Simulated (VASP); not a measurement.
# MgO (P6_3mc) in VASP: a series of runs

The runs below take MgO through single point, with LDA.

Everything below comes from runs of VASP 6.6.1. Logs are shortened: lines on timing, memory, paths and dates and some standing lists are left out, and cuts for length are marked.

### 1 The crystal as given

It takes space group P6_3mc (No. 186, hexagonal). The conventional cell has a = 3.216 Å, b = 3.216 Å, c = 10.283 Å, α = 90.00°, β = 90.00°, γ = 120.00°. Mg (site symmetry 3m) has 4 O at 1.95 to 1.97 Å as nearest neighbours. Around Mg (site symmetry 3m) lie 4 O at 1.95 to 1.96 Å. O (site symmetry 3m) is surrounded by 4 Mg at 1.96 to 1.97 Å. Around O (site symmetry 3m) lie 4 Mg at 1.95 Å.

The cell was built by a generator and needn't be a form met in nature.

### 2 Single point, LDA

INCAR

```
SYSTEM = MgO
PREC = Accurate
ENCUT = 520
EDIFF = 1E-7
ISMEAR = -1
SIGMA = 0.02
LREAL = .FALSE.
LASPH = .TRUE.
NELM = 80
ALGO = Normal
ISIF = 2
LWAVE = .FALSE.
LCHARG = .FALSE.
NBANDS = 26
```

KPOINTS

```
regular mesh
0
G
  12 12 2
  0 0 0
```

POSCAR

```
MgO
1.0
    3.2156474705      0.0000000000      0.0000000000
   -1.6078237353      2.7848323991      0.0000000000
    0.0000000000      0.0000000000     10.2832698745
Mg O
4 4
Direct
    0.0000000000      0.0000000000     -0.0022218417
    0.3333333333      0.6666666667      0.2491126581
    0.0000000000      0.0000000000      0.4977781583
    0.6666666667      0.3333333333      0.7491126581
    0.0000000000      0.0000000000      0.1892272191
    0.3333333333      0.6666666667      0.4388819645
    0.0000000000      0.0000000000      0.6892272191
    0.6666666667      0.3333333333      0.9388819645
```

Potentials or basis: VASP PAW LDA potentials, release 64 (Mg, O).

Command:

```bash
> cat potpaw_LDA.64/Mg/POTCAR potpaw_LDA.64/O/POTCAR > POTCAR
> mpirun -np 1 vasp_std > vasp.out
```

OUTCAR:

```text
SYSTEM = MgO
   PREC = Accurate
   ENCUT = 520
   EDIFF = 1E-7
   ISMEAR = -1
   LREAL = .FALSE.
   LASPH = .TRUE.
   NELM = 80
   ISIF = 2

 ion  position               nearest neighbor table
   1  0.000  0.000  0.998-   8 1.95   8 1.95   8 1.95   5 1.97   4 3.16   4 3.16   4 3.16   2 3.18
                             2 3.18   2 3.18
   2  0.333  0.667  0.249-   6 1.95   5 1.96   5 1.96   5 1.96   3 3.16   3 3.16   3 3.16   1 3.18
                             1 3.18   1 3.18
   3  0.000  0.000  0.498-   6 1.95   6 1.95   6 1.95   7 1.97   2 3.16   2 3.16   2 3.16   4 3.18
                             4 3.18   4 3.18
   4  0.667  0.333  0.749-   8 1.95   7 1.96   7 1.96   7 1.96   1 3.16   1 3.16   1 3.16   3 3.18
                             3 3.18   3 3.18
   5  0.000  0.000  0.189-   2 1.96   2 1.96   2 1.96   1 1.97
   6  0.333  0.667  0.439-   2 1.95   3 1.95   3 1.95   3 1.95
   7  0.000  0.000  0.689-   4 1.96   4 1.96   4 1.96   3 1.97
   8  0.667  0.333  0.939-   4 1.95   1 1.95   1 1.95   1 1.95

  LATTYP: Found a hexagonal cell.
 ALAT       =     3.2156474705
 C/A-ratio  =     3.1978847087

  Lattice vectors:

 A1 = (   3.2156474705,   0.0000000000,   0.0000000000)
 A2 = (  -1.6078237353,   2.7848323991,   0.0000000000)
 A3 = (   0.0000000000,   0.0000000000,  10.2832698745)

Analysis of symmetry for initial positions (statically):
=====================================================================
 Subroutine PRICEL returns:
 Original cell was already a primitive cell.

 Routine SETGRP: Setting up the symmetry group for a
 hexagonal supercell.

 Subroutine GETGRP returns: Found 12 space group operations
 (whereof  6 operations were pure point group operations)
 out of a pool of 24 trial point group operations.

The static configuration has the point symmetry C_3v.
 The point group associated with its full space group is C_6v.

Analysis of symmetry for dynamics (positions and initial velocities):
=====================================================================
 Subroutine PRICEL returns:
 Original cell was already a primitive cell.

 Routine SETGRP: Setting up the symmetry group for a
 hexagonal supercell.

 Subroutine GETGRP returns: Found 12 space group operations
 (whereof  6 operations were pure point group operations)
 out of a pool of 24 trial point group operations.

The dynamic configuration has the point symmetry C_3v.
 The point group associated with its full space group is C_6v.

 Subroutine INISYM returns: Found 12 space group operations
 (whereof  6 operations are pure point group operations),
 and found     1 'primitive' translations

----------------------------------------------------------------------------------------

                                     Primitive cell

  volume of cell :      92.0871

  direct lattice vectors                    reciprocal lattice vectors
     3.215647470  0.000000000  0.000000000     0.310979362  0.179544019  0.000000000
    -1.607823735  2.784832399  0.000000000     0.000000000  0.359088037  0.000000000
     0.000000000  0.000000000 10.283269875     0.000000000  0.000000000  0.097245333

  length of vectors
     3.215647470  3.215647471 10.283269875     0.359088037  0.359088037  0.097245333

  position of ions in fractional coordinates (direct lattice)
     0.000000000  0.000000000  0.997778158
     0.333333333  0.666666667  0.249112658
     0.000000000  0.000000000  0.497778158
     0.666666667  0.333333333  0.749112658
     0.000000000  0.000000000  0.189227219
     0.333333333  0.666666667  0.438881964
     0.000000000  0.000000000  0.689227219
     0.666666667  0.333333333  0.938881964

  ion indices of the primitive-cell ions
   primitive index   ion index
                 1           1
                 2           2
                 3           3
                 4           4
                 5           5
                 6           6
                 7           7
                 8           8

----------------------------------------------------------------------------------------

 KPOINTS: regular mesh

Automatic generation of k-mesh.
 Grid dimensions read from file:
 generate k-points for:   12   12    2

 Generating k-lattice:

  Cartesian coordinates                     Fractional coordinates (reciprocal lattice)
     0.025914947  0.014962002  0.000000000     0.083333333 -0.000000000  0.000000000
     0.000000000  0.029924003  0.000000000     0.000000000  0.083333333  0.000000000
     0.000000000  0.000000000  0.048622666     0.000000000  0.000000000  0.500000000

  Length of vectors
     0.029924003  0.029924003  0.048622666

  Shift w.r.t. Gamma in fractional coordinates (k-lattice)
     0.000000000  0.000000000  0.000000000

 Subroutine IBZKPT returns following result:
 ===========================================

 Found     38 irreducible k-points:

 Following reciprocal coordinates:
            Coordinates               Weight
  0.000000  0.000000  0.000000      1.000000
  0.083333  0.000000  0.000000      6.000000
  0.166667  0.000000  0.000000      6.000000
  0.250000  0.000000  0.000000      6.000000
  0.333333  0.000000  0.000000      6.000000
  0.416667 -0.000000  0.000000      6.000000
[... 16 lines left out ...]
  0.250000  0.000000  0.500000      6.000000
  0.333333  0.000000  0.500000      6.000000
 [... further k-points ...]
   k-points           NKPTS =     38   k-points in BZ     NKDIM =     38   number of bands    NBANDS=     26
   number of dos      NEDOS =    301   number of ions     NIONS =      8
   total plane-waves  NPLWV =  46080
   dimension x,y,z NGX =    24 NGY =   24 NGZ =   80
   dimension x,y,z NGXF=    48 NGYF=   48 NGZF=  160
   ions per type =               4   4
   NGX,Y,Z   is equivalent  to a cutoff of  12.41, 12.41, 12.93 a.u.
   NGXF,Y,Z  is equivalent  to a cutoff of  24.82, 24.82, 25.87 a.u.
 SYSTEM =  MgO
   PREC   = accura    normal or accurate (medium, high low for compatibility)
   ISTART =      0    job   : 0-new  1-cont  2-samecut
   ICHARG =      2    charge: 1-file 2-atom 10-const
   ISPIN  =      1    spin polarized calculation?
   LNONCOLLINEAR =      F non collinear calculations
   LSORBIT =      F    spin-orbit coupling
   LASPH  =      T    aspherical Exc in radial PAW
   ENCUT  =  520.0 eV  38.22 Ry    6.18 a.u.   5.98  5.98 19.12*2*pi/ulx,y,z
   NELM   =     80;   NELMIN=  2; NELMDL= -5     # of ELM steps
   EDIFF  = 0.1E-06   stopping-criterion for ELM
   LREAL  =      F    real-space projection
   EDIFFG = 0.1E-05   stopping-criterion for IOM
   NSW    =      0    number of steps for IOM
   IBRION =     -1    ionic relax: 0-MD 1-quasi-New 2-CG
   NFREE  =      0    steps in history (QN), initial steepest desc. (CG)
   ISIF   =      2    stress and relaxation
   ISYM   =      2    0-nonsym 1-usesym 2-fastsym
   POTIM  = 0.5000    time-step for ionic-motion
   TEBEG  =    0.0;   TEEND  =   0.0 temperature during run
   PSTRESS=    0.0 pullay stress
   NELECT =      32.0000    total number of electrons
   NUPDOWN=      -1.0000    fix difference up-down
   EMIN   =  10.00;   EMAX   =-10.00  energy-range for DOS
   EFERMI =   0.00;   METHOD = LEGACY
   ISMEAR =    -1;   SIGMA  =   0.02  broadening in eV -4-tet -1-fermi 0-gaus
   EFERMI_NEDOS =   21; number of points for ismear=-14 and -15
   IALGO  =     38    algorithm
   IMIX   =      4    mixing-type and parameters
     AMIX     =   0.40;   BMIX     =  1.00
     AMIX_MAG =   1.60;   BMIX_MAG =  1.00
  volume/ion in A,a.u.               =      11.51        77.68
  Fermi-wavevector in a.u.,A,eV,Ry     =   1.150956  2.174991 18.023622  1.324699
  Thomas-Fermi vector in A             =   2.287616
   LORBIT       =      0    0 simple, 1 ext, 2 COOP (PROOUT), +10 PAW based schemes
   GGA     = CA    functional components
   LHFCALC =     F    Hartree Fock is set to
   AEXX    =    0.0000 exact exchange contribution
   IVDW    =     0    specifies the selected vdW correction
   LEPSILON=     F    determine dielectric tensor
   LRPA    =     F    only Hartree local field effects (RPA)
 non-spin polarized calculation
  energy-cutoff  :      520.00
  volume of cell :       92.09
 maximum number of plane-waves:      2508
 NGX is ok and might be reduce to    24
   NGX = 11   NGY = 11   NGZ = 39

 number of electron      32.0000008 magnetization

 Free energy of the ion-electron system (eV)
  ---------------------------------------------------
  ext. energy  EPLUGINS =         0.00000000
  ---------------------------------------------------
  free energy    TOTEN  =       -52.36535020 eV

  energy without entropy =      -52.36535020  energy(sigma->0) =      -52.36535020

 E-fermi :   1.1189     XC(G=0): -10.3824

 val. band max:        0.7111586177   @ k =   0.0000   0.0000   0.0000
 cond. band min:       4.3979565626   @ k =   0.0000   0.0000   0.0000
 fundamental gap:      3.6867979449
 Fermi energy:         1.1189399166

 k-point     1 :       0.0000    0.0000    0.0000
  band No.  band energies     occupation
      1     -15.0915      2.00000
      2     -14.7195      2.00000
      3     -14.7038      2.00000
      4     -14.2949      2.00000
      5      -2.5487      2.00000
      6      -1.2941      2.00000
[... 18 lines left out ...]
     25      15.1700      0.00000
     26      15.9562      0.00000

 k-point     2 :       0.0833    0.0000    0.0000
  band No.  band energies     occupation
      1     -15.0508      2.00000
      2     -14.6887      2.00000
      3     -14.6732      2.00000
      4     -14.2769      2.00000
      5      -2.4731      2.00000
      6      -1.3174      2.00000
[... 18 lines left out ...]
     25      15.2894      0.00000
     26      15.3612      0.00000

 k-point     3 :       0.1667    0.0000    0.0000
  band No.  band energies     occupation
      1     -14.9358      2.00000
      2     -14.6031      2.00000
      3     -14.5882      2.00000
      4     -14.2292      2.00000
      5      -2.2544      2.00000
      6      -1.4280      2.00000
[... 572 lines left out ...]
 k-point    23 :       0.2500    0.0000    0.5000
  band No.  band energies     occupation
      1     -14.6836      2.00000
      2     -14.6836      2.00000
      3     -14.2605      2.00000
      4     -14.2605      2.00000
      5      -1.8726      2.00000
      6      -1.8726      2.00000
[... 18 lines left out ...]
     25      14.2701      0.00000
     26      14.2701      0.00000

 k-point    24 :       0.3333    0.0000    0.5000
  band No.  band energies     occupation
      1     -14.5135      2.00000
      2     -14.5135      2.00000
      3     -14.1888      2.00000
      4     -14.1888      2.00000
      5      -1.9505      2.00000
      6      -1.9505      2.00000
[... 18 lines left out ...]
     25      14.0741      0.00000
     26      14.0741      0.00000

 [... further k-points ...]
[... 5 lines left out ...]
  --------------------------------------------------------------------------------------
  -------------------------------------------------------------------------------------
  Total       -0.5835760     -0.5835760     -0.5257725      0.0000000     -0.0000000      0.0000000
  in kB      -10.1533477    -10.1533477     -9.1476541      0.0000000     -0.0000000      0.0000000
  external PRESSURE =      -9.8181165 kB  Pullay stress =       0.0000000 kB

 VOLUME and BASIS-vectors are now :
 -----------------------------------------------------------------------------
  energy-cutoff  :      520.00
  volume of cell :       92.09
      direct lattice vectors                 reciprocal lattice vectors
     3.215647470  0.000000000  0.000000000     0.310979362  0.179544019  0.000000000
    -1.607823735  2.784832399  0.000000000     0.000000000  0.359088037  0.000000000
     0.000000000  0.000000000 10.283269875     0.000000000  0.000000000  0.097245333

 POSITION                                       TOTAL-FORCE (eV/Angst)
 -----------------------------------------------------------------------------------
      0.00000      0.00000     10.26042         0.000000     -0.000000      0.008175
     -0.00000      1.85655      2.56169        -0.000000     -0.000000      0.001856
      0.00000      0.00000      5.11879        -0.000000      0.000000      0.008175
      1.60782      0.92828      7.70333        -0.000000      0.000000      0.001856
      0.00000      0.00000      1.94587         0.000000     -0.000000     -0.009757
     -0.00000      1.85655      4.51314         0.000000      0.000000     -0.000275
      0.00000      0.00000      7.08751        -0.000000      0.000000     -0.009757
      1.60782      0.92828      9.65478         0.000000     -0.000000     -0.000275
 -----------------------------------------------------------------------------------
    total drift:                                0.000000      0.000001     -0.003438

  FREE ENERGIE OF THE ION-ELECTRON SYSTEM (eV)
  ---------------------------------------------------
  free  energy   TOTEN  =       -52.3653501998 eV

  energy  without entropy=      -52.3653501997  energy(sigma->0) =      -52.36535020
```

Wall time 29 s (1 thread of Intel Xeon 6975P-C (Granite Rapids), shared host); peak memory 0.21 GiB.

What came out:

| Quantity | Value |
| --- | --- |
| Free energy | -52.3654 eV |
| Pressure | -1.0 GPa |
| Largest force | 0.010 eV/Å |
| Band gap on the k mesh | 3.69 eV, direct |

Forces in eV/Å, atoms in the order of the input:
```
Mg   0.000  0.000  0.008
Mg   0.000  0.000  0.002
Mg   0.000  0.000  0.008
Mg   0.000  0.000  0.002
O    0.000  0.000 -0.010
O    0.000  0.000  0.000
O    0.000  0.000 -0.010
O    0.000  0.000  0.000
```

A k mesh can miss the band edges.

### 3 Single point, LDA

INCAR

```
  PREC = Accurate
  ENCUT = 520
  EDIFF = 1E-6
  ISMEAR = 0
  SIGMA = 0.01
  LREAL = F
  LASPH = T
  NELM = 100
  ALGO = Normal
  ISIF = 2
  LWAVE = F
  LCHARG = T
  LELF = T
  LVHAR = T
  NBANDS = 26
```

KPOINTS

```
Automatic mesh
0
Gamma
  12 12 2
```

POSCAR is that of step 2.

Potentials or basis: VASP PAW LDA potentials, release 64 (Mg, O).

Command:

```bash
> cat potpaw_LDA.64/Mg/POTCAR potpaw_LDA.64/O/POTCAR > POTCAR
> mpirun -np 1 vasp_std > vasp.out
```

Wall time 28 s (1 thread of Intel Xeon 6975P-C (Granite Rapids), shared host); peak memory 0.21 GiB.

It converged, with:

| Property | Result |
| --- | --- |
| Free energy | -52.3654 eV |
| Pressure | -1.0 GPa |
| Largest force | 0.010 eV/Å |
| Band gap on the k mesh | 3.69 eV, direct |

Forces in eV/Å, atoms in the order of the input:
```
Mg   0.000  0.000  0.008
Mg   0.000  0.000  0.002
Mg   0.000  0.000  0.008
Mg   0.000  0.000  0.002
O    0.000  0.000 -0.010
O    0.000  0.000  0.000
O    0.000  0.000 -0.010
O    0.000  0.000  0.000
```

Stress tensor (GPa, compression positive):
```
-1.03  0.00  0.00
 0.00 -1.03  0.00
 0.00  0.00 -0.93
```

Levels at points of the mesh, in eV from the valence-band top:
```
           k point  band 14  band 15  band 16  band 17  band 18  band 19
(0.00, 0.00, 0.00)    -0.13    -0.13     0.00     3.69     6.04     6.15
(0.50, 0.00, 0.00)    -0.60    -0.32    -0.29     6.66     7.02     8.37
(0.00, 0.00, 0.50)    -0.17    -0.17    -0.17     4.53     4.53     7.66
(0.50, 0.00, 0.50)    -0.59    -0.39    -0.39     6.92     6.92     8.27
```

A k mesh can miss the band edges. LDA gaps usually lie below the measured ones, often by a third to a half.
